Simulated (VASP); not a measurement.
Output of a VASP run:

### OUTCAR
```
 ion  position               nearest neighbor table
   1  0.000  0.000  0.000-   2 3.33   2 3.33   2 3.33   2 3.33   2 3.33   2 3.33
   2  0.500  0.500  0.500-   1 3.33   1 3.33   1 3.33   1 3.33   1 3.33   1 3.33
  LATTYP: Found a face centered cubic cell.
 ALAT       =     6.6600000000
 Subroutine PRICEL returns:
 Original cell was already a primitive cell.
 Subroutine GETGRP returns: Found 48 space group operations
The static configuration has the point symmetry O_h .
The dynamic configuration has the point symmetry O_h .
 Subroutine INISYM returns: Found 48 space group operations
 Subroutine IBZKPT returns following result:
 Found     16 irreducible k-points:

 Following reciprocal coordinates:
            Coordinates               Weight
  0.000000  0.000000  0.000000      1.000000
  0.166667  0.000000  0.000000      8.000000
  0.333333  0.000000  0.000000      8.000000
  0.500000  0.000000  0.000000      4.000000
  0.166667  0.166667  0.000000      6.000000
  0.333333  0.166667  0.000000     24.000000
  0.500000  0.166667  0.000000     24.000000
 -0.333333  0.166667  0.000000     24.000000
 -0.166667  0.166667  0.000000     12.000000
  0.333333  0.333333  0.000000      6.000000
  0.500000  0.333333  0.000000     24.000000
 -0.333333  0.333333  0.000000     12.000000
  0.500000  0.500000  0.000000      3.000000
  0.500000  0.333333  0.166667     24.000000
 -0.333333  0.333333  0.166667     24.000000
 -0.333333  0.500000  0.166667     12.000000
   k-points           NKPTS =     16   k-points in BZ     NKDIM =     16   number of bands    NBANDS=     12
   number of dos      NEDOS =    301   number of ions     NIONS =      2
   total plane-waves  NPLWV =  32768
   dimension x,y,z NGX =    32 NGY =   32 NGZ =   32
   dimension x,y,z NGXF=    64 NGYF=   64 NGZF=   64
   ions per type =               1   1
   PREC   = accura    normal or accurate (medium, high low for compatibility)
   ISTART =      0    job   : 0-new  1-cont  2-samecut
   ICHARG =      2    charge: 1-file 2-atom 10-const
   ISPIN  =      1    spin polarized calculation?
   LNONCOLLINEAR =      F non collinear calculations
   LSORBIT =      F    spin-orbit coupling
   INIWAV =      1    electr: 0-lowe 1-rand  2-diag
   ENCUT  =  400.0 eV  29.40 Ry    5.42 a.u.   7.68  7.68  7.68*2*pi/ulx,y,z
   NELM   =    100;   NELMIN=  2; NELMDL= -5     # of ELM steps
   EDIFF  = 0.1E-05   stopping-criterion for ELM
   LREAL  =      F    real-space projection
   NLSPLINE    = F    spline interpolate recip. space projectors
   LMAXMIX     =    4 max onsite mixed and CHGCAR
   VOSKOWN=      0    Vosko Wilk Nusair interpolation
   EDIFFG = -.1E-01   stopping-criterion for IOM
   NSW    =     60    number of steps for IOM
   NBLOCK =      1;   KBLOCK =     60    inner block; outer block
   IBRION =      2    ionic relax: 0-MD 1-quasi-New 2-CG
   NFREE  =      1    steps in history (QN), initial steepest desc. (CG)
   ISIF   =      3    stress and relaxation
   ISYM   =      2    0-nonsym 1-usesym 2-fastsym
   TEIN   =    0.0    initial temperature
   TEBEG  =    0.0;   TEEND  =   0.0 temperature during run
   SMASS  =  -3.00    Nose mass-parameter (am)
   PSTRESS=    0.0 pullay stress
   NELECT =      16.0000    total number of electrons
   EFERMI =   0.00;   METHOD = LEGACY
   ISMEAR =     0;   SIGMA  =   0.05  broadening in eV -4-tet -1-fermi 0-gaus
   IALGO  =     38    algorithm
   LDIAG  =      T    sub-space diagonalisation (order eigenvalues)
   IMIX   =      4    mixing-type and parameters
     AMIX     =   0.40;   BMIX     =  1.00
     AMIX_MAG =   1.60;   BMIX_MAG =  1.00
     AMIN     =   0.10
   GGA     = PE    functional components
   VOSKOWN =     0    Vosko Wilk Nusair interpolation
   LHFCALC =     F    Hartree Fock is set to
   LHFONE  =     F    Hartree Fock one center treatment
   AEXX    =    0.0000 exact exchange contribution
   IVDW    =     0    specifies the selected vdW correction
   LEPSILON=     F    determine dielectric tensor
   LRPA    =     F    only Hartree local field effects (RPA)
...
```

### OSZICAR
```
       N       E                     dE             d eps       ncg     rms          rms(c)
DAV:   1     0.566032489005E+02    0.56603E+02   -0.60643E+03   384   0.934E+02
DAV:   2    -0.470089171033E+01   -0.61304E+02   -0.57953E+02   472   0.181E+02
DAV:   3    -0.817852208953E+01   -0.34776E+01   -0.34544E+01   564   0.383E+01
DAV:   4    -0.834992005165E+01   -0.17140E+00   -0.17118E+00   572   0.745E+00
DAV:   5    -0.835144968108E+01   -0.15296E-02   -0.15295E-02   508   0.848E-01    0.153E+01
DAV:   6    -0.825532611025E+01    0.96124E-01   -0.18875E-01   472   0.252E+00    0.923E+00
DAV:   7    -0.825965615241E+01   -0.43300E-02   -0.21606E-01   520   0.305E+00    0.910E-01
DAV:   8    -0.825899113250E+01    0.66502E-03   -0.26634E-02   464   0.806E-01    0.283E-01
DAV:   9    -0.825925380827E+01   -0.26268E-03   -0.91887E-04   500   0.245E-01    0.881E-02
DAV:  10    -0.825944331241E+01   -0.18950E-03   -0.15493E-04   460   0.867E-02    0.208E-02
DAV:  11    -0.825946843962E+01   -0.25127E-04   -0.29328E-05   496   0.370E-02    0.261E-02
DAV:  12    -0.825946890445E+01   -0.46483E-06   -0.19432E-06   512   0.791E-03
   1 F= -.82594689E+01 E0= -.82594689E+01  d E =-.825947E+01
       N       E                     dE             d eps       ncg     rms          rms(c)
DAV:   1    -0.834127093728E+01   -0.81802E-01   -0.18773E+00   444   0.103E+01    0.229E+00
DAV:   2    -0.828834685752E+01    0.52924E-01   -0.16283E-01   504   0.313E+00    0.110E+00
DAV:   3    -0.826682056339E+01    0.21526E-01   -0.35455E-02   664   0.124E+00    0.912E-01
DAV:   4    -0.826527117832E+01    0.15494E-02   -0.81006E-03   696   0.524E-01    0.504E-01
DAV:   5    -0.826573106177E+01   -0.45988E-03   -0.44720E-03   648   0.361E-01    0.716E-02
DAV:   6    -0.826572447480E+01    0.65870E-05   -0.76056E-05   460   0.645E-02    0.345E-02
DAV:   7    -0.826572326961E+01    0.12052E-05   -0.10236E-05   608   0.211E-02    0.696E-03
DAV:   8    -0.826572282872E+01    0.44089E-06   -0.66576E-07   296   0.686E-03
   2 F= -.82657228E+01 E0= -.82657228E+01  d E =-.625392E-02
       N       E                     dE             d eps       ncg     rms          rms(c)
DAV:   1    -0.826704828866E+01   -0.13250E-02   -0.29593E-02   444   0.129E+00    0.253E-01
DAV:   2    -0.826617792532E+01    0.87036E-03   -0.24474E-03   504   0.397E-01    0.129E-01
DAV:   3    -0.826582698961E+01    0.35094E-03   -0.73414E-04   656   0.178E-01    0.933E-02
DAV:   4    -0.826583170166E+01   -0.47120E-05   -0.69229E-05   700   0.503E-02    0.519E-02
DAV:   5    -0.826584700371E+01   -0.15302E-04   -0.64313E-05   644   0.420E-02    0.759E-03
DAV:   6    -0.826584643200E+01    0.57171E-06   -0.11328E-06   364   0.794E-03
   3 F= -.82658464E+01 E0= -.82658464E+01  d E =-.637753E-02
```

**OUTCAR**
```
------------------------ aborting loop because EDIFF is reached ----------------------------------------
  FORCE on cell =-STRESS in cart. coord.  units (eV):
  Direction    XX          YY          ZZ          XY          YZ          ZX
  --------------------------------------------------------------------------------------
  Total        0.0026850      0.0026850      0.0026850      0.0000000      0.0000000     -0.0000000
  in kB        0.0566132      0.0566132      0.0566132      0.0000000      0.0000000     -0.0000000
  external PRESSURE =       0.0566132 kB  Pullay stress =       0.0000000 kB
  volume of cell :       75.99
      direct lattice vectors                 reciprocal lattice vectors
     0.000000000  3.361791591  3.361791591    -0.148730219  0.148730219  0.148730219
     3.361791591  0.000000000  3.361791591     0.148730219 -0.148730219  0.148730219
     3.361791591  3.361791591  0.000000000     0.148730219  0.148730219 -0.148730219
 POSITION                                       TOTAL-FORCE (eV/Angst)
 -----------------------------------------------------------------------------------
      0.00000      0.00000      0.00000        -0.000000      0.000000     -0.000000
      3.36179      3.36179      3.36179         0.000000     -0.000000      0.000000
 -----------------------------------------------------------------------------------
    total drift:                                0.000000     -0.000000     -0.000000
  FREE ENERGIE OF THE ION-ELECTRON SYSTEM (eV)
  ---------------------------------------------------
  free  energy   TOTEN  =        -8.2658464320 eV

  energy  without entropy=       -8.2658464320  energy(sigma->0) =       -8.26584643

 reached required accuracy - stopping structural energy minimisation
```
(Selected blocks of OUTCAR.)

File POSCAR:
```
SrTe
1
    0.0000000000     3.3300000000     3.3300000000
    3.3300000000     0.0000000000     3.3300000000
    3.3300000000     3.3300000000     0.0000000000
Sr Te
1 1
Direct
  0.0000000000   0.0000000000   0.0000000000
  0.5000000000   0.5000000000   0.5000000000
```

### Question
Reconstruct the remaining input files.

### Answer
This is not unique; one that fits is the input of the run itself, PBE GGA, plane waves, VASP's PBE PAW potentials (set 64).

### INCAR
```
EDIFFG  =  -0.01
EDIFF  =  1E-6
LWAVE  =  .FALSE.
ISMEAR  =  0   # Gaussian
SIGMA  =  0.05   # width (eV)
GGA  =  PE
LREAL  =  .FALSE.   # projection in real space or not
LASPH  =  .TRUE.   # aspherical one-centre terms
LCHARG  =  .FALSE.
LMAXMIX  =  4
ALGO  =  Normal   # blocked Davidson
SYSTEM  =  SrTe
PREC  =  Accurate
ISIF  =  3   # ions, shape and volume
NSW  =  60   # most ionic steps
ENCUT  =  400   # plane-wave cut-off (eV)
IBRION  =  2   # conjugate gradients
NELM  =  100   # most electronic steps
```

File KPOINTS:
```
Automatic
0
G
 6 6 6
```

POTCAR, in this order: Sr_sv Te (PBE.64 set). Program: vasp_std.

Energy and stress use the plane-wave basis of the starting cell.

The compound is SrTe in the rock salt structure. This run relaxes it. Symmetry was kept, so distortions that lower it aren't found.
